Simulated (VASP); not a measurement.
A convergence study with VASP on Os (space group no. 194 when undisturbed): a few settings are varied, all else stays as given below, so the limit is that of these other settings. One atom is moved off its site, so that forces are finite.

```
CELL_PARAMETERS angstrom
      1.35817    -2.35243     0.00000
      1.35817     2.35243     0.00000
      0.00000     0.00000     4.29840
ATOMIC_POSITIONS crystal
  Os 0.33333 0.66667 0.26163
  Os 0.66667 0.33333 0.75000
```

Level of theory: PBE GGA, VASP's PBE PAW potentials (set 64) (plane waves; VASP). The last row used: 300 eV cut-off, 14×14×8 Γ-centred mesh, Fermi-Dirac smearing of 0.10 eV, potentials Os.

Unless said otherwise, spin-orbit coupling is left out, though it shifts the bands of the heavy elements here.

```json
[
 {"setting": "NBANDS = 8", "E (eV/atom)": "-10.6524", "pressure (GPa)": "25.66", "largest force (eV/Å)": "0.765", "irreducible k-points": "168"},
 {"setting": "NBANDS = 9", "E (eV/atom)": "___", "pressure (GPa)": "___", "largest force (eV/Å)": "___", "irreducible k-points": "168"},
 {"setting": "NBANDS = 10", "E (eV/atom)": "-11.2017", "pressure (GPa)": "16.17", "largest force (eV/Å)": "0.945", "irreducible k-points": "168"},
 {"setting": "NBANDS = 11", "E (eV/atom)": "-11.2017", "pressure (GPa)": "16.17", "largest force (eV/Å)": "0.945", "irreducible k-points": "168"},
 {"setting": "NBANDS = 12", "E (eV/atom)": "-11.2017", "pressure (GPa)": "16.17", "largest force (eV/Å)": "0.945", "irreducible k-points": "168"},
 {"setting": "NBANDS = 14", "E (eV/atom)": "-11.2017", "pressure (GPa)": "16.17", "largest force (eV/Å)": "0.945", "irreducible k-points": "168"},
 {"setting": "NBANDS = 18", "E (eV/atom)": "-11.2017", "pressure (GPa)": "16.17", "largest force (eV/Å)": "0.945", "irreducible k-points": "168"},
 {"setting": "NBANDS = 24", "E (eV/atom)": "-11.2017", "pressure (GPa)": "16.17", "largest force (eV/Å)": "0.945", "irreducible k-points": "168"},
 {"setting": "NBANDS = 40", "E (eV/atom)": "-11.2017", "pressure (GPa)": "___", "largest force (eV/Å)": "0.945", "irreducible k-points": "168"}
]
```

Problem. What belongs in the gaps?

Solution. 
- NBANDS = 40, pressure (GPa): 16.16
- NBANDS = 9, E (eV/atom): -11.0810
- NBANDS = 9, pressure (GPa): 17.97
- NBANDS = 9, largest force (eV/Å): 0.771

VASP warned of too few bands at NBANDS = 8; NBANDS = 9; NBANDS = 10.

Left out are rungs that failed or repeat a setting and relaxations that didn't move; long series are thinned to 24 rows.

The structure is a typed Os crystal (space group no. 194). The cell was not relaxed at this level, it is distorted from the ideal structure. The warning at NBANDS = 8 to 10 means that the highest band still holds electrons there (at NBANDS = 8 the valence electrons fill every band completely, so none is left empty); the runs with more bands gave no such warning.
